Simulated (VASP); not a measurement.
VASP runs on LaCu5 (space group P6/mmm) share one base input (PBEsol GGA, plane waves, VASP's PBE PAW potentials (set 64)) and change the settings named in each case.

KPOINTS:
```
Automatic mesh
0
Gamma
6 6 7
0 0 0
```

POSCAR:
```
LaCu5
1
    5.1423070000     0.0000000000     0.0000000000
   -2.5711530000     4.4533690000     0.0000000000
    0.0000000000     0.0000000000     4.0845790000
La Cu
1 5
Direct
  0.0000000000   0.0000000000   0.0000000000
  0.0000000000   0.5000000000   0.5000000000
  0.5000000000   0.0000000000   0.5000000000
  0.5000000000   0.5000000000   0.5000000000
  0.3333330000   0.6666670000   0.0000000000
  0.6666670000   0.3333330000   0.0000000000
```

### INCAR
```
! general
SYSTEM =LaCu5
PREC   =Accurate
ENCUT  =300   ! plane-wave cut-off (eV)
LREAL  =.FALSE.
LASPH  =.TRUE.   ! aspherical one-centre terms

! electronic loop
EDIFF  =1E-6   ! SCF stop (eV)
NELM   =100   ! most electronic steps
ALGO   =Normal   ! blocked Davidson
LMAXMIX=6

! smearing
ISMEAR =-1
SIGMA  =0.1   ! width (eV)

! functional
GGA    =PS

! ions
ISIF   =2   ! forces and stress, cell fixed

! output
LWAVE  =.FALSE.
LCHARG =.FALSE.
```

POTCAR, in this order: La Cu (PBE.64 set). Program: vasp_std.

```json
[
 {"change": "base run", "E(σ→0) (eV/atom)": "-4.6111", "pressure (GPa)": "-4.58", "−TS (eV)": "-0.1234"},
 {"change": "GGA removed, POTCAR La Cu (LDA.64 set)", "E(σ→0) (eV/atom)": "-4.9566", "pressure (GPa)": "-8.78", "−TS (eV)": "-0.1232"},
 {"change": "GGA_COMPAT = .FALSE., LNONCOLLINEAR = .TRUE., LSORBIT = .TRUE., MAGMOM = 0.0 0.0 0.0 0.0 0.0 0.0 0.0 0.0 0.0 0.0 0.0 0.0 0.0 0.0 0.0 0.0 0.0 0.0, program vasp_ncl", "E(σ→0) (eV/atom)": "-4.6667", "pressure (GPa)": "-4.73", "−TS (eV)": "-0.1229"},
 {"change": "KPOINTS 1×1×1 Γ-centred mesh", "E(σ→0) (eV/atom)": "-3.8618", "pressure (GPa)": "1.37", "−TS (eV)": "-0.2458"}
]
```
 Energies of different potentials or functionals have different zeros. At this cut-off the stress carries a Pulay error, which pulls relaxed volumes low.

The structure comes from a computed database's LaCu5 entry (P6/mmm); how it stands against other phases isn't given here. The cell was not relaxed at this level, and it may have been scaled.
